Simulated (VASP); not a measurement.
# NaTe (Immm) in VASP: notebook, part 3 of 3

VASP 6.6.1.

### Step 4. Single point, PBE

This run uses another cell than the first one, of 29.48 Å³/atom.

Input file INCAR:

```
SYSTEM = NaTe
ALGO = Normal
EDIFF = 1E-7
ENCUT = 520
GGA = PE
ISIF = 2
ISMEAR = 0
LASPH = .True.
LCHARG = .True.
LELF = .True.
LREAL = .False.
LVHAR = .True.
LWAVE = .False.
NBANDS = 14
NELM = 100
PREC = Accurate
SIGMA = 0.1
```

Input file KPOINTS:

```
k-points
0
Gamma
  20 20 20
  0 0 0
```

Input file POSCAR:

```
NaTe
1.0
   -1.5858880149      2.8485164546      3.2625178275
    1.5858880149     -2.8485164546      3.2625178275
    1.5858880149      2.8485164546     -3.2625178275
Na Te
1 1
Direct
    0.5000000000      0.5000000000      0.0000000000
    0.0000000000      0.0000000000      0.0000000000
```

Potentials or basis: VASP PAW PBE potentials, release 64 (Na_pv, Te).

The run is started by

```sh
$ cat potpaw_PBE.64/Na_pv/POTCAR potpaw_PBE.64/Te/POTCAR > POTCAR
$ mpirun -np 1 vasp_std > vasp.out
```

OUTCAR:

```text
SYSTEM = NaTe
   EDIFF = 1E-7
   ENCUT = 520
   GGA = PE
   ISIF = 2
   ISMEAR = 0
   LASPH = .True.
   LREAL = .False.
   NELM = 100
   PREC = Accurate

 ion  position               nearest neighbor table
   1  0.500  0.500  0.000-
   2  0.000  0.000  0.000-

  LATTYP: Found a body centered orthorhombic cell.
 ALAT       =     3.1717760298
 B/A-ratio  =     1.7961649422
 C/A-ratio  =     2.0572182883

  Lattice vectors:

 A1 = (  -1.5858880149,   2.8485164546,   3.2625178275)
 A2 = (   1.5858880149,  -2.8485164546,   3.2625178275)
 A3 = (   1.5858880149,   2.8485164546,  -3.2625178275)

Analysis of symmetry for initial positions (statically):
=====================================================================
 Subroutine PRICEL returns:
 Original cell was already a primitive cell.

 Routine SETGRP: Setting up the symmetry group for a
 body centered orthorhombic supercell.

 Subroutine GETGRP returns: Found  8 space group operations
 (whereof  8 operations were pure point group operations)
 out of a pool of  8 trial point group operations.

The static configuration has the point symmetry D_2h.

Analysis of symmetry for dynamics (positions and initial velocities):
=====================================================================
 Subroutine PRICEL returns:
 Original cell was already a primitive cell.

 Routine SETGRP: Setting up the symmetry group for a
 body centered orthorhombic supercell.

 Subroutine GETGRP returns: Found  8 space group operations
 (whereof  8 operations were pure point group operations)
 out of a pool of  8 trial point group operations.

The dynamic configuration has the point symmetry D_2h.

 Subroutine INISYM returns: Found  8 space group operations
 (whereof  8 operations are pure point group operations),
 and found     1 'primitive' translations

----------------------------------------------------------------------------------------

                                     Primitive cell

  volume of cell :      58.9528

  direct lattice vectors                    reciprocal lattice vectors
    -1.585888015  2.848516455  3.262517827     0.000000000  0.175529967  0.153255868
     1.585888015 -2.848516455  3.262517827     0.315280773  0.000000000  0.153255868
     1.585888015  2.848516455 -3.262517827     0.315280773  0.175529967  0.000000000

  length of vectors
     4.612278110  4.612278110  4.612278110     0.233019592  0.350555740  0.360850018

  position of ions in fractional coordinates (direct lattice)
     0.500000000  0.500000000  0.000000000
     0.000000000  0.000000000  0.000000000

  ion indices of the primitive-cell ions
   primitive index   ion index
                 1           1
                 2           2

----------------------------------------------------------------------------------------

 KPOINTS: k-points

Automatic generation of k-mesh.
 Grid dimensions read from file:
 generate k-points for:   20   20   20

 Generating k-lattice:

[... 22 lines left out ...]
  0.200000  0.000000  0.000000      4.000000
  0.250000  0.000000 -0.000000      4.000000
[... 16 lines left out ...]
 -0.450000  0.050000  0.000000      8.000000
 -0.400000  0.050000  0.000000      8.000000
 [... further k-points ...]
   k-points           NKPTS =   1166   k-points in BZ     NKDIM =   1166   number of bands    NBANDS=     14
   number of dos      NEDOS =    301   number of ions     NIONS =      2
   total plane-waves  NPLWV =  46656
   dimension x,y,z NGX =    36 NGY =   36 NGZ =   36
   dimension x,y,z NGXF=    72 NGYF=   72 NGZF=   72
   ions per type =               1   1
   NGX,Y,Z   is equivalent  to a cutoff of  12.98, 12.98, 12.98 a.u.
   NGXF,Y,Z  is equivalent  to a cutoff of  25.95, 25.95, 25.95 a.u.
 SYSTEM =  NaTe
   PREC   = accura    normal or accurate (medium, high low for compatibility)
   ISTART =      0    job   : 0-new  1-cont  2-samecut
   ICHARG =      2    charge: 1-file 2-atom 10-const
   ISPIN  =      1    spin polarized calculation?
   LNONCOLLINEAR =      F non collinear calculations
   LSORBIT =      F    spin-orbit coupling
   LASPH  =      T    aspherical Exc in radial PAW
   ENCUT  =  520.0 eV  38.22 Ry    6.18 a.u.   8.58  8.58  8.58*2*pi/ulx,y,z
   NELM   =    100;   NELMIN=  2; NELMDL= -5     # of ELM steps
   EDIFF  = 0.1E-06   stopping-criterion for ELM
   LREAL  =      F    real-space projection
   EDIFFG = 0.1E-05   stopping-criterion for IOM
   NSW    =      0    number of steps for IOM
   IBRION =     -1    ionic relax: 0-MD 1-quasi-New 2-CG
   NFREE  =      0    steps in history (QN), initial steepest desc. (CG)
   ISIF   =      2    stress and relaxation
   ISYM   =      2    0-nonsym 1-usesym 2-fastsym
   POTIM  = 0.5000    time-step for ionic-motion
   TEBEG  =    0.0;   TEEND  =   0.0 temperature during run
   PSTRESS=    0.0 pullay stress
   NELECT =      13.0000    total number of electrons
   NUPDOWN=      -1.0000    fix difference up-down
   EMIN   =  10.00;   EMAX   =-10.00  energy-range for DOS
   EFERMI =   0.00;   METHOD = LEGACY
   ISMEAR =     0;   SIGMA  =   0.10  broadening in eV -4-tet -1-fermi 0-gaus
   EFERMI_NEDOS =   21; number of points for ismear=-14 and -15
   IALGO  =     38    algorithm
   IMIX   =      4    mixing-type and parameters
     AMIX     =   0.40;   BMIX     =  1.00
     AMIX_MAG =   1.60;   BMIX_MAG =  1.00
  volume/ion in A,a.u.               =      29.48       198.92
  Fermi-wavevector in a.u.,A,eV,Ry     =   0.989057  1.869046 13.309673  0.978233
  Thomas-Fermi vector in A             =   2.120628
   LORBIT       =      0    0 simple, 1 ext, 2 COOP (PROOUT), +10 PAW based schemes
   GGA     = PE    functional components
   LHFCALC =     F    Hartree Fock is set to
   AEXX    =    0.0000 exact exchange contribution
   IVDW    =     0    specifies the selected vdW correction
   LEPSILON=     F    determine dielectric tensor
   LRPA    =     F    only Hartree local field effects (RPA)
 non-spin polarized calculation
 Gauss-broadening in eV      SIGMA  =   0.10
  energy-cutoff  :      520.00
  volume of cell :       58.95
 maximum number of plane-waves:      1612
   NGX = 17   NGY = 17   NGZ = 17

 number of electron      13.0000001 magnetization

 Free energy of the ion-electron system (eV)
  ---------------------------------------------------
  ext. energy  EPLUGINS =         0.00000000
  ---------------------------------------------------
  free energy    TOTEN  =        -5.68997628 eV

  energy without entropy =       -5.68401285  energy(sigma->0) =       -5.68699457

 E-fermi :   2.9543     XC(G=0):  -8.3660

 val. band max:        2.9527185011   @ k =   0.3500   0.2000   0.1500
 cond. band min:       2.9551906585   @ k =  -0.3500   0.3500   0.1000
 fundamental gap:      0.0024721574
 Fermi energy:         2.9542984655

 k-point     1 :       0.0000    0.0000    0.0000
  band No.  band energies     occupation
      1     -20.6832      2.00000
      2     -20.6640      2.00000
      3     -20.6581      2.00000
      4      -8.1206      2.00000
      5       1.7152      2.00000
      6       2.1599      2.00000
      7       4.9311      0.00000
      8       6.8709      0.00000
      9       7.3616      0.00000
     10      11.5954      0.00000
     11      11.6974      0.00000
     12      12.6453      0.00000
     13      14.7554      0.00000
     14      15.8874      0.00000
[... 377 lines left out ...]
      1     -20.6856      2.00000
      2     -20.6663      2.00000
      3     -20.6588      2.00000
      4      -7.8385      2.00000
      5      -0.2004      2.00000
      6       2.0900      2.00000
      7       6.3283      0.00000
      8       6.8629      0.00000
      9       9.0341      0.00000
     10       9.9254      0.00000
     11      12.0685      0.00000
     12      12.6698      0.00000
     13      14.1368      0.00000
     14      16.3457      0.00000

 [... further k-points ...]

------------------------ aborting loop because EDIFF is reached ----------------------------------------

  FORCE on cell =-STRESS in cart. coord.  units (eV):
  Direction    XX          YY          ZZ          XY          YZ          ZX
  --------------------------------------------------------------------------------------
  -------------------------------------------------------------------------------------
  Total       -0.0015808      0.0030987      0.0068928      0.0000000      0.0000000      0.0000000
  in kB       -0.0429625      0.0842154      0.1873274      0.0000000      0.0000000      0.0000000
  external PRESSURE =       0.0761935 kB  Pullay stress =       0.0000000 kB

 VOLUME and BASIS-vectors are now :
 -----------------------------------------------------------------------------
  energy-cutoff  :      520.00
  volume of cell :       58.95
      direct lattice vectors                 reciprocal lattice vectors
    -1.585888015  2.848516455  3.262517827     0.000000000  0.175529967  0.153255868
     1.585888015 -2.848516455  3.262517827     0.315280773  0.000000000  0.153255868
     1.585888015  2.848516455 -3.262517827     0.315280773  0.175529967  0.000000000

 POSITION                                       TOTAL-FORCE (eV/Angst)
 -----------------------------------------------------------------------------------
      0.00000      0.00000      3.26252        -0.000000      0.000000     -0.000000
      0.00000      0.00000      0.00000         0.000000      0.000000      0.000000
 -----------------------------------------------------------------------------------
    total drift:                                0.000000     -0.000000      0.000000

  FREE ENERGIE OF THE ION-ELECTRON SYSTEM (eV)
  ---------------------------------------------------
  free  energy   TOTEN  =        -5.6899762839 eV

  energy  without entropy=       -5.6840128515  energy(sigma->0) =       -5.68699457
```

Wall time 19 min (1 thread of Intel Xeon 6975P-C (Granite Rapids), shared host); peak memory 0.95 GiB.

What came out:

| Quantity | Value |
| --- | --- |
| Free energy | -5.6900 eV |
| Pressure | 0.0 GPa |
| Band gap on the k mesh | zero (an odd number of electrons rules out a gap without spin polarisation) |

Caveat: spin-orbit coupling is left out, which moves the levels of the heavy elements; an odd number of electrons without spin polarisation forces a metal; a magnetic or distorted state may lie lower.

### Step 5. The runs side by side

| task | cell | k mesh | cutoff (eV) | smearing | gap on the mesh (eV) | pressure (GPa) |
| --- | --- | --- | --- | --- | --- | --- |
| single point | a = 4.610 Å, angles 140.1, 102.8, 90.6°, 2 atoms | 10 × 10 × 10 | 520 | gaussian 0.02 eV | none | 0.0 |
| relaxation of cell and atoms | relaxed from a = 4.597 Å, angles 140.4, 102.0, 91.3°, 2 atoms | 10 × 10 × 10 | 600 | gaussian 0.02 eV | none | 0.0 |
| single point | a = 4.612 Å, angles 139.8, 103.7, 90.0°, 2 atoms | 20 × 20 × 20 | 520 | gaussian 0.1 eV | none | 0.0 |

Alike in all rows: level PBE; potentials or basis VASP PAW PBE potentials, release 64 (Na_pv, Te); no spin polarisation.

Caveats: spin-orbit coupling is left out, which moves the levels of the heavy elements; an odd number of electrons without spin polarisation forces a metal; a magnetic or distorted state may lie lower.

Total energies depend on the potentials used, so only differences within one code and one set of settings carry meaning.
